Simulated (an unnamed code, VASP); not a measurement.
## TiSi: VASP beside the unnamed code

One calculation is typed for both programs; each brings its own data sets. How far apart do they land? The cell is generated by rule, not measured, and may not be a known phase. The two relaxations start from unlike cells of this crystal (the structure described is the unnamed code's start), so only their ends are compared.

Calculated with the unnamed code; plane waves, with VASP 6.6.1 beside it; PBEsol.

The structure was built from a prototype and need not be the compound's stable phase.

## 1. The starting structure

The structure is orthorhombic, space group Cmmm (No. 65). Conventional cell: a = 6.157 Å, b = 6.157 Å, c = 3.079 Å, α = 90.00°, β = 90.00°, γ = 90.00°. Ti has 1 Ti at 2.60 Å and 8 Si at 2.65 to 2.74 Å nearest. Nearest to Si lie 1 Si at 2.44 Å and 8 Ti at 2.65 to 2.74 Å. Farther neighbours are not listed.

Structure file:

```cif
data_structure
_symmetry_space_group_name_H-M 'P 1'
_symmetry_Int_Tables_number 1
_cell_length_a 3.0785
_cell_length_b 4.3537
_cell_length_c 4.3537
_cell_angle_alpha 90.000
_cell_angle_beta 90.000
_cell_angle_gamma 90.000
_cell_volume 58.35
loop_
_atom_site_label
_atom_site_type_symbol
_atom_site_fract_x
_atom_site_fract_y
_atom_site_fract_z
_atom_site_occupancy
Ti1 Ti 0.00000 0.96151 0.03849 1
Ti2 Ti 0.00000 0.53849 0.46151 1
Si3 Si 0.50000 0.05197 0.55197 1
Si4 Si 0.50000 0.44803 0.94803 1
```

## 2. The unnamed code: relaxation of cell and atoms, PBEsol

The unnamed code runs on its default PAW (the set named soft_2) files.

The relaxed volume is the usual yardstick between codes: in a stiff, nearly cubic crystal its relative difference is about their pressure difference at one cell divided by the bulk modulus.

File input.yaml:

```yaml
crystal:
  lattice:
    - [-3.0785452698, 0.0, 0.0]
    - [0.0, -3.0785452698, -3.0785452698]
    - [0.0, -3.0785452698, 3.0785452698]
  atoms:
    - { symbol: Ti, position: [0.0, -0.038485741, 0.038485741] }
    - { symbol: Ti, position: [0.0, 0.538485741, 0.461514259] }
    - { symbol: Si, position: [0.5, 0.0519725994, 0.5519725994] }
    - { symbol: Si, position: [0.5, 0.4480274006, -0.0519725994] }
kpoints:
  mp_grid: { grid: [12, 8, 8] }
hamiltonian:
  xc: pbesol
scf:
  occupations: { method: methfessel_paxton, width: 0.15 }
output:
  forces: true
  stress: true
  eigenvalues: true
  write_density: true
  write_potential: true
  elf: true
  volumetric_format: npy
relax:
  adjacent_minimum: "off"
  f_tol: 0.002
  max_steps: 120
  cell: { stress_tol: 0.03 }
```

Command:

```console
> dft run input.yaml --threads 4 --pin off --max-ram 7168MiB --backend cpu --events-out ev --progress --plain --runs-dir out
```

Numbers of over 12 decimals in the logs are rounded to 6 here.

The program printed:

```text
Engine: dft, aarch64-unknown-linux-gnu
Pseudopotentials: kind: paw
Pseudopotential: Ti, paw, valence charge 12, recommended cutoff 420 eV (normal), Ti.paw
Pseudopotential: Si, paw, valence charge 4, recommended cutoff 420 eV (normal), Si.paw
Functional definition: PBEsol
  exchange = pbesol_x
  correlation = pbesol_c
Crystal: 4 atoms, lattice volume = 58.353 Å³
Basis set: ecut = 420 eV, 1139 PW (Γ), exchange–correlation on 48×60×60 points (8 copies of the dense FFT grid, shifted against one another)
Bands: 20, of which v1, the nominal top of the filled ones, is band 16 counted from 1 (15 counted from 0)
Symmetry: 8 space group operations
Space group: Cmmm (ITA 65), of the structure as read, at distance tolerance 3.9e-5 Å
k-points: 147 of 768
Non-local potential: Ti, projectors of the file, l = 0: 3, l = 1: 2, l = 2: 3, l = 3: 1
Non-local potential: Si, projectors of the file, l = 0: 2, l = 1: 2, l = 2: 2
PAW form: soft (Blöchl's): semilocal exchange-correlation on the pseudo side does not see the compensation charge
PAW frozen core: Ti, regenerated for the run's functional, and the local potential with it (the file was generated under x = pbe(κ = 0.804, μ = 0.219515), c = pbe(β = 0.066725))
PAW frozen core: Si, regenerated for the run's functional, and the local potential with it (the file was generated under x = pbe(κ = 0.804, μ = 0.219515), c = pbe(β = 0.066725))
PAW one-centre angular grid: Ti, 590 points (default); XC on 64 Gauss nodes
PAW one-centre angular grid: Si, 110 points (default); XC on 64 Gauss nodes
Initial density: superposition of atomic densities (neutral atoms: chi_scale 0, normalization atom), corrected by the library's trained network
Initial wavefunctions: pseudopotential atomic-orbital guess
Functional: x = pbesol(κ = 0.804, μ = 0.123457), c = pbesol(β = 0.046)
SCF iter   1: F=—  HF=-6192.459134 eV  |F-HF|=—  |Δ(HF+E_count)|=         —  Δρ=8.71e-3  dr2=3.56e-2  ethr=1.77e-3  ⟨swp⟩=5.2  Hψ=13793  notcnv=0
preconditioner: auto → Kerker (q_TF=auto, 2.468 Å⁻¹)  [metal: Δε(μ)=0.006 eV  Ē_g=4.953 eV  σ=0.150 eV  W_gap=0.04  n_scr=10 (ndim 8)  ℏωp=19.4 eV  f_vac=0.000  D(μ)=4.68/eV (n_scr^D=46)]
SCF iter   2: F=—  HF=-6192.450896 eV  |F-HF|=—  |Δ(HF+E_count)|=   8.24e-3  S|Δr|=    0.00e0  Δρ=4.65e-3  dr2=1.28e-2  ethr=1.11e-4  ⟨swp⟩=1.0  Hψ=4116  notcnv=0
SCF iter   3: F=—  HF=-6192.447347 eV  |F-HF|=—  |Δ(HF+E_count)|=   3.55e-3  S|Δr|=    0.00e0  Δρ=7.36e-4  dr2=3.90e-4  ethr=3.99e-5  ⟨swp⟩=2.2  Hψ=3902  notcnv=0
SCF iter   4: F=—  HF=-6192.447229 eV  |F-HF|=—  |Δ(HF+E_count)|=   1.18e-4  S|Δr|=    0.00e0  Δρ=1.71e-4  dr2=1.81e-5  ethr=1.22e-6  ⟨swp⟩=2.1  Hψ=3978  notcnv=0
SCF iter   5: F=—  HF=-6192.447201 eV  |F-HF|=—  |Δ(HF+E_count)|=   2.77e-5  S|Δr|=    0.00e0  Δρ=6.08e-5  dr2=2.49e-6  ethr=5.64e-8  ⟨swp⟩=2.2  Hψ=4305  notcnv=0
SCF iter   6: F=-6192.447201 eV  HF=-6192.447201 eV  |F-HF|=4.38e-8  |Δ(HF+E_count)|=   5.33e-7  S|Δr|=    0.00e0  Δρ=1.36e-5  dr2=9.31e-8  ethr=3.13e-10  ⟨swp⟩=5.7  Hψ=18950  notcnv=0
the search or the solves at the SCF's close seem to have found levels that the self-consistency loop had missed (the run counts 1). By its estimate they hold under 1e-12 electrons; where the run keeps them, the occupations were computed again with them
SCF 1 converged in 6 iterations: F = -6192.447201 eV  dr2 = 9.31e-8
  greatest PAW one-centre occupation: 0.999 electrons in one spin orbital (limit 2), on the Ti atom at site 1 (counted from 0), in its partial waves of l = 0
relax step   1: F+E_penalty+E_count = -6192.44720084 eV  Δ(F+E_penalty+E_count) = +0.000e0 eV  max|allowed force component| = 4.247e-1 eV/Å  Δτ_max = 0.0000 Å  P = -1.963 GPa  Ω = 58.353 Å³  (6 SCF iters, dr2 threshold 1.00e-7 eV, accepted)
[...]
relax step  10: F+E_penalty+E_count = -6193.26751557 eV  Δ(F+E_penalty+E_count) = -1.545e-2 eV  max|allowed force component| = 1.225e-2 eV/Å  Δτ_max = 0.0000 Å  P = +0.455 GPa  Ω = 56.323 Å³  stress off target by 1.21e0 GPa  SCF on the basis re-selected at this cell (its energy is not comparable with the rows above)  (7 SCF iters)
[...]
relax step  11: F+E_penalty+E_count = -6193.26884945 eV  Δ(F+E_penalty+E_count) = -1.334e-3 eV  max|allowed force component| = 1.121e-2 eV/Å  Δτ_max = 0.0068 Å  P = +0.036 GPa  Ω = 56.485 Å³  energy of the carried Pulay correction = -3.020e-5 eV  (5 SCF iters, dr2 threshold 4.00e-7 eV, accepted)
[...]
relax step  12: F+E_penalty+E_count = -6193.26887726 eV  Δ(F+E_penalty+E_count) = -2.781e-5 eV  max|allowed force component| = 3.488e-4 eV/Å  Δτ_max = 0.0014 Å  P = +0.006 GPa  Ω = 56.496 Å³  energy of the carried Pulay correction = -3.185e-5 eV  (4 SCF iters, dr2 threshold 4.36e-8 eV, accepted)
[...]
relax step  13: F+E_penalty+E_count = -6193.26891466 eV  Δ(F+E_penalty+E_count) = -3.740e-5 eV  max|allowed force component| = 3.534e-4 eV/Å  Δτ_max = 0.0000 Å  P = +0.007 GPa  Ω = 56.496 Å³  stress off target by 1.17e-2 GPa  SCF on the basis re-selected at this cell (its energy is not comparable with the rows above)  (5 SCF iters)
basis re-selected at this cell: Δ(F+E_penalty+E_count) = -3.740e-5 eV, ΔP = +0.001 GPa vs the last step (what re-selecting the basis moved, of the pressure what is left beyond the Pulay correction that the steps carried, after the strain that the cell walked since its last selection, with what the two solves' SCF thresholds leave and, on support functions, any second-order correction that the steps lacked; it is no m [...]
SCF converged after 5 iterations
Stability not checked: this state was not tested for a lower state beside it, because cold or Methfessel-Paxton smearing, or corrected tetrahedra, fill the levels in a way that the test cannot read (fill_not_monotonic; see scf.lower_state_search)
Free energy (F): -6193.268915 eV
Harris-Foulkes:  -6193.268915 eV  (|F-HF|=7.28e-12)
Internal energy: -6193.269484 eV  (E = F + TS)
E sigma→0 (E₀):  -6193.269057 eV
Entropy (-TS):   0.000569 eV (0.142 meV/atom)
Fermi energy:    13.985397 eV
--- Per-component energies (eV) ---
  E_band       = -240.009144
  E_kinetic    = 636.655162
  E_local      = -1868.190287  (includes V_loc(G=0)·N_el)
  E_nonlocal   = 70.944878
  E_hartree    = 806.333017
  E_xc         = -308.296700
  E_vxc        = -344.021895  (∫ρ·V_xc dr)
  E_paw        = -3044.158854  (= ΣΔE_a)
  E_vpaw       = -348.063417  (= ΣTr[D̂ρ^β])
  E_aug_tail   = 0.000227  (compensation charges beyond the density's cutoff)
  E_ewald      = -2486.898817
  E_core_change = 0.341890  (= ΣΔE_core)
  E_smearing   = 0.000569  (= −TS)
  E_closure    = 0.000000  (closes the sum)
  Σ components = -6193.268915   (vs F -6193.268915, Δ=0.00e0)
--- Forces (eV/Å), atoms counted from 1 ---
  atom   1  Ti    -0.00000000     0.00000000     0.00023345
  atom   2  Ti     0.00000000     0.00000000    -0.00023345
  atom   3  Si     0.00000000    -0.00035338     0.00000000
  atom   4  Si    -0.00000000     0.00035338    -0.00000000
  max |Σ_I F_I| component: 0.00e0 eV/Å
--- Stress (GPa, compression-positive) ---
        0.011675       0.000000       0.000000
        0.000000       0.001661       0.000000
        0.000000       0.000000       0.006978
  P = ⅓ Tr σ = 0.0068 GPa (0.068 kbar)
--- Band table (eV; the first three rows and the last of 147) ---
  k-point 0: bands = [... 12 lower, 11.1420, 11.9235, 12.4210, 12.5269, 15.6347, 15.8772, 16.0132, 16.4507]
  k-point 1: bands = [... 12 lower, 11.1718, 11.9748, 12.3938, 12.7303, 15.5139, 15.8918, 15.9922, 16.4213]
  k-point 2: bands = [... 12 lower, 10.7881, 12.1380, 12.4722, 12.9481, 15.3197, 15.9049, 15.9621, 16.3514]
  k-point 146: bands = [... 12 lower, 10.9029, 11.0698, 12.4721, 12.8280, 14.1045, 14.1387, 14.3958, 15.0085]
--- Relaxed structure (11 steps of the walk, 11 accepted, 2 SCFs on fresh bases) ---
  F+E_penalty+E_count = -6193.26891466 eV   max|allowed force component| = 3.534e-4 eV/Å   (the final SCF, on the basis selected at the relaxed cell)
  cell:  # Å, volume = 56.4959 Å³
    - [-2.681696, 0.0, 0.0]
    - [0.0, -2.920492, -3.606797]
    - [0.0, -2.920492, 3.606797]
  atoms:
    - { symbol: Ti, position: [0, -0.039132, 0.039132] }
    - { symbol: Ti, position: [0.0, 0.539132, 0.460868] }
    - { symbol: Si, position: [0.5, 0.043535, 0.543535] }
    - { symbol: Si, position: [0.5, 0.456465, -0.043535] }
```

Wall time 33 s (4 threads of Arm Neoverse V2, shared host).

Reading the cycles: dr2 is the Hartree energy of the density residual (eV), the measure of convergence; HF is the Harris–Foulkes estimate of the energy, which meets the free energy F at convergence.

## 3. VASP: relaxation of cell and atoms, PBEsol

Its own start cell and the same functional, mesh and smearing now go to VASP, with its own data sets.

Lines of VASP's logs that name or quote its potential files are left out.

File INCAR:

```
SYSTEM = TiSi
PREC = Accurate
ENCUT = 500
EDIFF = 1E-07
NELM = 120
ISMEAR = 1
SIGMA = 0.15
LREAL = .FALSE.
ALGO = Normal
GGA = PS
NBANDS = 22
LASPH = .TRUE.
LORBIT = 11
LWAVE = .FALSE.
LCHARG = .FALSE.
ISIF = 3
IBRION = 2
NSW = 80
EDIFFG = -0.005
GGA_COMPAT = .FALSE.
NELMIN = 4
KPAR = 2
```

File POSCAR:

```
TiSi
1.0
   -2.6810481736      0.0000000000      0.0000000000
    0.0000000000     -2.9262060381     -3.5994086131
    0.0000000000     -2.9262060381      3.5994086131
Ti Si
2 2
Direct
    0.0000000000      0.9603866272      0.0396133728
    0.0000000000      0.5396133728      0.4603866272
    0.5000001624      0.0439925689      0.5439927314
    0.5000001624      0.4560075935      0.9560074311
```

File KPOINTS:

```
Automatic mesh
0
Gamma
12 8 8
0 0 0
```

The projector-augmented-wave data sets are Ti_sv and Si (PBE family, release 64).

Command:

```console
> mpirun -np 2 vasp_std
```

The program printed:

```text
[banner, memory and clock lines left out]
running    2 mpi-ranks, on    1 nodes
 distrk:  each k-point on    1 cores,    2 groups
 distr:  one band on    1 cores,    1 groups

 POSCAR found type information on POSCAR TiSi
 POSCAR found :  2 types and       4 ions
|                                                                             |
|               ----> ADVICE to this user running VASP <----                  |
|                                                                             |
|     You enforced a specific xc type in the INCAR file but a different       |
|     [... a line on the potential file left out ...]
|     I HOPE YOU KNOW WHAT YOU ARE DOING!                                     |
|                                                                             |

 LDA part: xc-table for (Slater+PW92), standard interpolation
 POSCAR, INCAR and KPOINTS ok, starting setup
 FFT: planning ... GRIDC
 FFT: planning ... GRID_SOFT
 FFT: planning ... GRID
 WAVECAR not read
 entering main loop
       N       E                     dE             d eps       ncg     rms          rms(c)
DAV:   1     0.309180104497E+03    0.30918E+03   -0.14386E+04  6468   0.157E+03
DAV:   2     0.996642372249E+00   -0.30818E+03   -0.29890E+03  6516   0.464E+02
DAV:   3    -0.320406666221E+02   -0.33037E+02   -0.31852E+02 11906   0.124E+02
DAV:   4    -0.338760931925E+02   -0.18354E+01   -0.18114E+01  8488   0.279E+01
DAV:   5    -0.339745708347E+02   -0.98478E-01   -0.98429E-01 10034   0.559E+00    0.171E+01
DAV:   6    -0.309639488077E+02    0.30106E+01   -0.25994E+01  8686   0.428E+01    0.553E+00
DAV:   7    -0.306755465630E+02    0.28840E+00   -0.30676E+00  8544   0.143E+01    0.406E+00
DAV:   8    -0.306546815393E+02    0.20865E-01   -0.25439E-01  8394   0.389E+00    0.623E-01
DAV:   9    -0.306555956445E+02   -0.91411E-03   -0.29974E-02  9488   0.127E+00    0.512E-01
DAV:  10    -0.306568278744E+02   -0.12322E-02   -0.26694E-03  8320   0.470E-01    0.149E-01
DAV:  11    -0.306569674103E+02   -0.13954E-03   -0.64742E-04  9104   0.161E-01    0.626E-02
DAV:  12    -0.306569784998E+02   -0.11090E-04   -0.46684E-05  8720   0.606E-02    0.148E-02
DAV:  13    -0.306569778878E+02    0.61200E-06   -0.72827E-06  9552   0.229E-02    0.725E-03
DAV:  14    -0.306569780582E+02   -0.17034E-06   -0.97345E-07  8434   0.798E-03    0.222E-03
DAV:  15    -0.306569781691E+02   -0.11092E-06   -0.69046E-08  4906   0.282E-03    0.388E-04
DAV:  16    -0.306569782112E+02   -0.42116E-07   -0.19980E-08  4632   0.166E-03
   1 F= -.30656978E+02 E0= -.30657163E+02  d E =-.306570E+02
[... from here on, the cycles between the ionic steps are left out ...]
   2 F= -.30657036E+02 E0= -.30657222E+02  d E =-.577713E-04
   3 F= -.30657036E+02 E0= -.30657222E+02  d E =-.577393E-04
   4 F= -.30657058E+02 E0= -.30657239E+02  d E =-.223873E-04
   5 F= -.30657058E+02 E0= -.30657239E+02  d E =-.223704E-04
   6 F= -.30657071E+02 E0= -.30657254E+02  d E =-.128934E-04
   7 F= -.30657080E+02 E0= -.30657265E+02  d E =-.219745E-04
   8 F= -.30657084E+02 E0= -.30657272E+02  d E =-.259462E-04
   9 F= -.30657085E+02 E0= -.30657272E+02  d E =-.267287E-04
 curvature:  -2.46 expect dE=-0.333E-04 dE for cont linesearch -0.339E-09
 trial: gam= 0.95483 g(F)=  0.125E-04 g(S)=  0.106E-05 ort = 0.524E-07 (trialstep = 0.946E+00)
 search vector abs. value=  0.318E-04
 bond charge predicted
       N       E                     dE             d eps       ncg     rms          rms(c)
DAV:   1    -0.306570445246E+02    0.40584E-04   -0.45535E-03  7902   0.141E+00    0.321E-02
DAV:   2    -0.306570980946E+02   -0.53570E-04   -0.72751E-04  6570   0.230E-01    0.155E-02
DAV:   3    -0.306570944196E+02    0.36749E-05   -0.21736E-05  9302   0.458E-02    0.660E-03
DAV:   4    -0.306570939218E+02    0.49787E-06   -0.34553E-06 10284   0.139E-02    0.227E-03
DAV:   5    -0.306570938330E+02    0.88794E-07   -0.60204E-07  8580   0.627E-03
  10 F= -.30657094E+02 E0= -.30657275E+02  d E =-.878336E-05
 trial-energy change:   -0.000009  1 .order   -0.000009   -0.000013   -0.000005
 step:   1.5662(harm=  1.5662)  dis= 0.00124  next Energy=   -30.657096 (dE=-0.106E-04)
 reached required accuracy - stopping structural energy minimisation
```

(Part 1 of 2 ends here.)

[Lines on the potential files, build, host, timing and source positions are cut from VASP's logs without a mark.]

[Logs are printed without paths, hosts, clocks, repeated set-up lines and the standing remarks that a program may print on its own settings, such as how far it seeks lower states.]

[Hosts, paths, dates, database ids (printed as entryN), source tags and the programs' standing remarks are cut or masked in the printed files.]

[VASP runs that did not converge can be left out without a line of their own.]
